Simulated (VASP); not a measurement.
All values below come from PBE GGA, VASP's PBE PAW potentials (set 64) (plane waves; VASP).

A VASP calculation is set up with these files.

**KPOINTS**
```
kpoints
0
gamma
  4 6 1
0 0 0
```

POSCAR:
```
BeSe(110) slab
1
    5.1814118910    -0.0000000000    -0.0000000000
   -0.0000000000     3.6638116301     0.0000000000
    0.0000000000     0.0000000000    29.7760973344
Be Se
8 8
Direct
  0.0000000000   0.0000000000   0.7153290000
  0.5000000000   0.5000000000   0.6538070000
  0.0000000000   0.0000000000   0.5922840000
  0.5000000000   0.5000000000   0.5307610000
  0.0000000000   0.0000000000   0.4692390000
  0.5000000000   0.5000000000   0.4077160000
  0.0000000000   0.0000000000   0.3461930000
  0.5000000000   0.5000000000   0.2846710000
  0.2500000000   0.0000000000   0.6538070000
  0.7500000000   0.5000000000   0.7153290000
  0.2500000000   0.0000000000   0.5307610000
  0.7500000000   0.5000000000   0.5922840000
  0.2500000000   0.0000000000   0.4077160000
  0.7500000000   0.5000000000   0.4692390000
  0.2500000000   0.0000000000   0.2846710000
  0.7500000000   0.5000000000   0.3461930000
```

INCAR:
```
SYSTEM = BeSe(110) slab
PREC = Normal
ENCUT = 400
EDIFF = 1E-5
NELM = 100
ALGO = Normal
LREAL = .FALSE.
LASPH = .TRUE.
ISMEAR = 0
SIGMA = 0.05
GGA = PE
LMAXMIX = 4
LWAVE = .TRUE.
LCHARG = .FALSE.
NELMIN = 4
LDIPOL = .TRUE.
IDIPOL = 3
DIPOL = 0.5 0.5 0.5
IBRION = 2
ISIF = 2
NSW = 50
EDIFFG = -0.03
```

POTCAR, in this order: Be Se (PBE.64 set). Program: vasp_std.

The run wrote:

### OUTCAR
```
 ion  position               nearest neighbor table
   1  0.000  0.000  0.715-   9 2.24  10 2.24  10 2.24
   2  0.500  0.500  0.654-  10 2.24   9 2.24   9 2.24  12 2.24
   3  0.000  0.000  0.592-  12 2.24  12 2.24   9 2.24  11 2.24
   4  0.500  0.500  0.531-  14 2.24  11 2.24  11 2.24  12 2.24
   5  0.000  0.000  0.469-  11 2.24  14 2.24  14 2.24  13 2.24
   6  0.500  0.500  0.408-  13 2.24  13 2.24  16 2.24  14 2.24
   7  0.000  0.000  0.346-  15 2.24  16 2.24  16 2.24  13 2.24
   8  0.500  0.500  0.285-  16 2.24  15 2.24  15 2.24
   9  0.250  0.000  0.654-   1 2.24   2 2.24   2 2.24   3 2.24
  10  0.750  0.500  0.715-   2 2.24   1 2.24   1 2.24
  11  0.250  0.000  0.531-   5 2.24   4 2.24   4 2.24   3 2.24
  12  0.750  0.500  0.592-   3 2.24   3 2.24   4 2.24   2 2.24
  13  0.250  0.000  0.408-   6 2.24   6 2.24   7 2.24   5 2.24
  14  0.750  0.500  0.469-   4 2.24   5 2.24   5 2.24   6 2.24
  15  0.250  0.000  0.285-   7 2.24   8 2.24   8 2.24
  16  0.750  0.500  0.346-   8 2.24   7 2.24   7 2.24   6 2.24
  LATTYP: Found a simple orthorhombic cell.
 ALAT       =     3.6638116301
 B/A-ratio  =     1.4142135061
 C/A-ratio  =     8.1270819411
 Subroutine PRICEL returns:
 Original cell was already a primitive cell.
 Subroutine GETGRP returns: Found  4 space group operations
The static configuration has the point symmetry C_1h.
 The point group associated with its full space group is C_2v.
The dynamic configuration has the point symmetry C_1h.
 Subroutine INISYM returns: Found  4 space group operations
 Subroutine IBZKPT returns following result:
 Found     12 irreducible k-points:

 Following reciprocal coordinates:
            Coordinates               Weight
  0.000000  0.000000  0.000000      1.000000
  0.250000  0.000000  0.000000      2.000000
  0.500000  0.000000  0.000000      1.000000
  0.000000  0.166667  0.000000      2.000000
  0.250000  0.166667  0.000000      4.000000
  0.500000  0.166667  0.000000      2.000000
  0.000000  0.333333  0.000000      2.000000
  0.250000  0.333333  0.000000      4.000000
  0.500000  0.333333  0.000000      2.000000
  0.000000  0.500000  0.000000      1.000000
  0.250000  0.500000  0.000000      2.000000
  0.500000  0.500000  0.000000      1.000000
   k-points           NKPTS =     12   k-points in BZ     NKDIM =     12   number of bands    NBANDS=     41
   number of dos      NEDOS =    301   number of ions     NIONS =     16
   total plane-waves  NPLWV =  75600
   dimension x,y,z NGX =    28 NGY =   18 NGZ =  150
   dimension x,y,z NGXF=    56 NGYF=   36 NGZF=  300
   ions per type =               8   8
   PREC   = normal    normal or accurate (medium, high low for compatibility)
   ISTART =      0    job   : 0-new  1-cont  2-samecut
   ICHARG =      2    charge: 1-file 2-atom 10-const
   ISPIN  =      1    spin polarized calculation?
   LNONCOLLINEAR =      F non collinear calculations
   LSORBIT =      F    spin-orbit coupling
   INIWAV =      1    electr: 0-lowe 1-rand  2-diag
   ENCUT  =  400.0 eV  29.40 Ry    5.42 a.u.   8.45  5.97 48.56*2*pi/ulx,y,z
   NELM   =    100;   NELMIN=  4; NELMDL= -5     # of ELM steps
   EDIFF  = 0.1E-04   stopping-criterion for ELM
   LREAL  =      F    real-space projection
   NLSPLINE    = F    spline interpolate recip. space projectors
   LMAXMIX     =    4 max onsite mixed and CHGCAR
   VOSKOWN=      0    Vosko Wilk Nusair interpolation
   EDIFFG = -.3E-01   stopping-criterion for IOM
   NSW    =     50    number of steps for IOM
   NBLOCK =      1;   KBLOCK =     50    inner block; outer block
   IBRION =      2    ionic relax: 0-MD 1-quasi-New 2-CG
   NFREE  =      1    steps in history (QN), initial steepest desc. (CG)
   ISIF   =      2    stress and relaxation
   ISYM   =      2    0-nonsym 1-usesym 2-fastsym
   TEIN   =    0.0    initial temperature
   TEBEG  =    0.0;   TEEND  =   0.0 temperature during run
   SMASS  =  -3.00    Nose mass-parameter (am)
...
```

### OSZICAR
```
...
DAV:   5    -0.696401028910E+02   -0.10801E-02   -0.24691E-03  1160   0.212E-01    0.662E-02
DAV:   6    -0.696401261817E+02   -0.23291E-04   -0.48688E-04  1192   0.867E-02    0.537E-02
DAV:   7    -0.696401415085E+02   -0.15327E-04   -0.66682E-05  1208   0.292E-02    0.327E-02
DAV:   8    -0.696401739851E+02   -0.32477E-04   -0.41252E-05  1013   0.249E-02    0.138E-02
DAV:   9    -0.696401896755E+02   -0.15690E-04   -0.85789E-06   766   0.120E-02    0.671E-03
DAV:  10    -0.696402007436E+02   -0.11068E-04   -0.18022E-06   747   0.514E-03    0.366E-03
DAV:  11    -0.696402216798E+02   -0.20936E-04   -0.48921E-06   752   0.747E-03    0.255E-03
DAV:  12    -0.696402291080E+02   -0.74282E-05   -0.17551E-06   764   0.443E-03
   5 F= -.69640229E+02 E0= -.69640229E+02  d E =-.291803E+00
       N       E                     dE             d eps       ncg     rms          rms(c)
DAV:   1    -0.696604407028E+02   -0.20219E-01   -0.24361E+00   986   0.588E+00    0.743E-01
DAV:   2    -0.696717282635E+02   -0.11288E-01   -0.12671E-01  1208   0.134E+00    0.243E-01
DAV:   3    -0.696715567166E+02    0.17155E-03   -0.28414E-03  1232   0.252E-01    0.182E-01
DAV:   4    -0.696716528250E+02   -0.96108E-04   -0.96926E-04  1208   0.159E-01    0.799E-02
DAV:   5    -0.696717954583E+02   -0.14263E-03   -0.50917E-04  1240   0.931E-02    0.309E-02
DAV:   6    -0.696718024884E+02   -0.70301E-05   -0.33603E-05  1000   0.237E-02
   6 F= -.69671802E+02 E0= -.69671802E+02  d E =-.315734E-01
       N       E                     dE             d eps       ncg     rms          rms(c)
DAV:   1    -0.696724309994E+02   -0.63554E-03   -0.13102E-01   986   0.137E+00    0.172E-01
DAV:   2    -0.696730632714E+02   -0.63227E-03   -0.69503E-03  1208   0.313E-01    0.547E-02
DAV:   3    -0.696730566542E+02    0.66172E-05   -0.15086E-04  1232   0.592E-02    0.406E-02
DAV:   4    -0.696730673051E+02   -0.10651E-04   -0.61442E-05  1200   0.405E-02    0.166E-02
DAV:   5    -0.696730781497E+02   -0.10845E-04   -0.28297E-05   920   0.223E-02    0.707E-03
DAV:   6    -0.696730804056E+02   -0.22560E-05   -0.27913E-06   785   0.754E-03
   7 F= -.69673080E+02 E0= -.69673080E+02  d E =-.328513E-01
       N       E                     dE             d eps       ncg     rms          rms(c)
DAV:   1    -0.696828853783E+02   -0.98072E-02   -0.44678E-01   984   0.268E+00    0.265E-01
DAV:   2    -0.696845319845E+02   -0.16466E-02   -0.19310E-02  1208   0.528E-01    0.118E-01
DAV:   3    -0.696845764537E+02   -0.44469E-04   -0.52144E-04  1255   0.964E-02    0.880E-02
DAV:   4    -0.696846203157E+02   -0.43862E-04   -0.95000E-05  1200   0.438E-02    0.434E-02
DAV:   5    -0.696846559153E+02   -0.35600E-04   -0.83056E-05  1198   0.378E-02    0.158E-02
DAV:   6    -0.696846569513E+02   -0.10360E-05   -0.77650E-06   816   0.120E-02
   8 F= -.69684657E+02 E0= -.69684657E+02  d E =-.115765E-01
       N       E                     dE             d eps       ncg     rms          rms(c)
DAV:   1    -0.696865753995E+02   -0.19195E-02   -0.37134E-01   984   0.244E+00    0.244E-01
DAV:   2    -0.696879526926E+02   -0.13773E-02   -0.16215E-02  1208   0.483E-01    0.107E-01
DAV:   3    -0.696879902139E+02   -0.37521E-04   -0.42948E-04  1247   0.878E-02    0.797E-02
DAV:   4    -0.696880268917E+02   -0.36678E-04   -0.82713E-05  1200   0.407E-02    0.386E-02
DAV:   5    -0.696880562354E+02   -0.29344E-04   -0.67914E-05  1198   0.341E-02    0.145E-02
DAV:   6    -0.696880577704E+02   -0.15350E-05   -0.61242E-06   816   0.107E-02
   9 F= -.69688058E+02 E0= -.69688058E+02  d E =-.149774E-01
       N       E                     dE             d eps       ncg     rms          rms(c)
DAV:   1    -0.696906059906E+02   -0.25498E-02   -0.63923E-01   984   0.303E+00    0.360E-01
DAV:   2    -0.696934628090E+02   -0.28568E-02   -0.34171E-02  1200   0.692E-01    0.130E-01
DAV:   3    -0.696933650606E+02    0.97748E-04   -0.74874E-04  1280   0.132E-01    0.960E-02
DAV:   4    -0.696933383730E+02    0.26688E-04   -0.21995E-04  1224   0.710E-02    0.444E-02
DAV:   5    -0.696933566182E+02   -0.18245E-04   -0.79110E-05  1200   0.348E-02    0.101E-02
DAV:   6    -0.696933600615E+02   -0.34432E-05   -0.27856E-06   773   0.743E-03
  10 F= -.69693360E+02 E0= -.69693360E+02  d E =-.530229E-02
       N       E                     dE             d eps       ncg     rms          rms(c)
DAV:   1    -0.696933495927E+02    0.70255E-05   -0.14397E-01   984   0.144E+00    0.172E-01
DAV:   2    -0.696939996478E+02   -0.65006E-03   -0.77378E-03  1200   0.329E-01    0.609E-02
DAV:   3    -0.696939779614E+02    0.21686E-04   -0.16544E-04  1280   0.624E-02    0.448E-02
DAV:   4    -0.696939736187E+02    0.43426E-05   -0.51685E-05  1136   0.347E-02
  11 F= -.69693974E+02 E0= -.69693974E+02  d E =-.591585E-02
       N       E                     dE             d eps       ncg     rms          rms(c)
DAV:   1    -0.696931877809E+02    0.79018E-03   -0.85744E-01   984   0.350E+00    0.405E-01
DAV:   2    -0.696975780899E+02   -0.43903E-02   -0.49683E-02  1199   0.808E-01    0.158E-01
DAV:   3    -0.696974897486E+02    0.88341E-04   -0.72731E-04  1208   0.120E-01    0.115E-01
DAV:   4    -0.696974211403E+02    0.68608E-04   -0.35614E-04  1196   0.782E-02    0.408E-02
DAV:   5    -0.696974321558E+02   -0.11016E-04   -0.89965E-05  1200   0.370E-02    0.125E-02
DAV:   6    -0.696974308531E+02    0.13027E-05   -0.72035E-06   807   0.135E-02
  12 F= -.69697431E+02 E0= -.69697431E+02  d E =-.345723E-02
       N       E                     dE             d eps       ncg     rms          rms(c)
DAV:   1    -0.696974142114E+02    0.17944E-04   -0.10173E-02  1004   0.382E-01    0.448E-02
DAV:   2    -0.696974706898E+02   -0.56478E-04   -0.62159E-04  1200   0.903E-02    0.180E-02
DAV:   3    -0.696974696895E+02    0.10003E-05   -0.69695E-06   790   0.131E-02    0.129E-02
DAV:   4    -0.696974699006E+02   -0.21105E-06   -0.87304E-06   689   0.127E-02
  13 F= -.69697470E+02 E0= -.69697470E+02  d E =-.349628E-02
       N       E                     dE             d eps       ncg     rms          rms(c)
DAV:   1    -0.696981550165E+02   -0.68533E-03   -0.46370E-01   984   0.260E+00    0.301E-01
DAV:   2    -0.697002467384E+02   -0.20917E-02   -0.24113E-02  1206   0.576E-01    0.117E-01
DAV:   3    -0.697001903166E+02    0.56422E-04   -0.34687E-04  1208   0.929E-02    0.834E-02
DAV:   4    -0.697001646646E+02    0.25652E-04   -0.21391E-04  1216   0.718E-02    0.354E-02
DAV:   5    -0.697001799023E+02   -0.15238E-04   -0.10062E-04  1166   0.377E-02    0.169E-02
DAV:   6    -0.697001805078E+02   -0.60549E-06   -0.23245E-06   744   0.701E-03
  14 F= -.69700181E+02 E0= -.69700181E+02  d E =-.271061E-02
       N       E                     dE             d eps       ncg     rms          rms(c)
DAV:   1    -0.697000382601E+02    0.14164E-03   -0.95732E-02   984   0.118E+00    0.135E-01
DAV:   2    -0.697004888768E+02   -0.45062E-03   -0.51193E-03  1206   0.264E-01    0.542E-02
DAV:   3    -0.697004774269E+02    0.11450E-04   -0.69694E-05  1208   0.425E-02    0.393E-02
DAV:   4    -0.697004722454E+02    0.51815E-05   -0.50278E-05  1080   0.353E-02
  15 F= -.69700472E+02 E0= -.69700472E+02  d E =-.300234E-02
       N       E                     dE             d eps       ncg     rms          rms(c)
DAV:   1    -0.696997096548E+02    0.76777E-03   -0.35322E-01   984   0.226E+00    0.262E-01
DAV:   2    -0.697015222786E+02   -0.18126E-02   -0.20658E-02  1199   0.518E-01    0.102E-01
DAV:   3    -0.697014831022E+02    0.39176E-04   -0.26892E-04  1192   0.776E-02    0.737E-02
DAV:   4    -0.697014600603E+02    0.23042E-04   -0.13546E-04  1200   0.519E-02    0.310E-02
DAV:   5    -0.697014674382E+02   -0.73779E-05   -0.48322E-05  1160   0.261E-02
  16 F= -.69701467E+02 E0= -.69701467E+02  d E =-.995193E-03
```

File OUTCAR:
```
------------------------ aborting loop because EDIFF is reached ----------------------------------------
  FORCE on cell =-STRESS in cart. coord.  units (eV):
  Direction    XX          YY          ZZ          XY          YZ          ZX
  --------------------------------------------------------------------------------------
  Total       -0.7216305     -1.8090518     -0.5201953      0.0000000      0.0000000      0.0000000
  in kB       -2.0453914     -5.1275812     -1.4744431      0.0000000      0.0000000      0.0000000
  external PRESSURE =      -2.8824719 kB  Pullay stress =       0.0000000 kB
  volume of cell :      565.26
      direct lattice vectors                 reciprocal lattice vectors
     5.181411891  0.000000000  0.000000000     0.192997589  0.000000000  0.000000000
     0.000000000  3.663811630  0.000000000     0.000000000  0.272939796  0.000000000
     0.000000000  0.000000000 29.776097334     0.000000000  0.000000000  0.033583985
  FREE ENERGIE OF THE ION-ELECTRON SYSTEM (eV)
  ---------------------------------------------------
  free  energy   TOTEN  =       -69.7014674382 eV

  energy  without entropy=      -69.7014674382  energy(sigma->0) =      -69.70146744

 reached required accuracy - stopping structural energy minimisation
```
(Selected blocks of OUTCAR.)

File CONTCAR:
```
BeSe(110) slab
   1.00000000000000
     5.1814118909999998    0.0000000000000000    0.0000000000000000
     0.0000000000000000    3.6638116301000001    0.0000000000000000
     0.0000000000000000    0.0000000000000000   29.7760973343999993
  Be              Se
     8     8
Direct
     0.9399103836616481    0.0000000000000000    0.7009413520940962
     0.5127094038567336    0.5000000000000000    0.6565668144857593
     0.0102423505782928    0.0000000000000000    0.5918138656447863
     0.5112401167782374    0.5000000000000000    0.5312173396537511
     0.0112401167782373    0.0000000000000000    0.4687826603462490
     0.5102423505782926    0.5000000000000000    0.4081861343552138
     0.0127094038567334    0.0000000000000000    0.3434331855142409
     0.4399103836616483    0.5000000000000000    0.2990586479059038
     0.2614044882712702    0.0000000000000000    0.6540085471472780
     0.7455354626005428    0.5000000000000000    0.7200391706015665
     0.2608270674019572    0.0000000000000000    0.5305752922715065
     0.7581307268513180    0.5000000000000000    0.5930189694324495
     0.2581307268513179    0.0000000000000000    0.4069810305675508
     0.7608270674019575    0.5000000000000000    0.4694247077284934
     0.2455354626005429    0.0000000000000000    0.2799608293984336
     0.7614044882712702    0.5000000000000000    0.3459914528527217
```

The cell is a thin slab with vacuum, built from BeSe (zinc blende): (110) face.
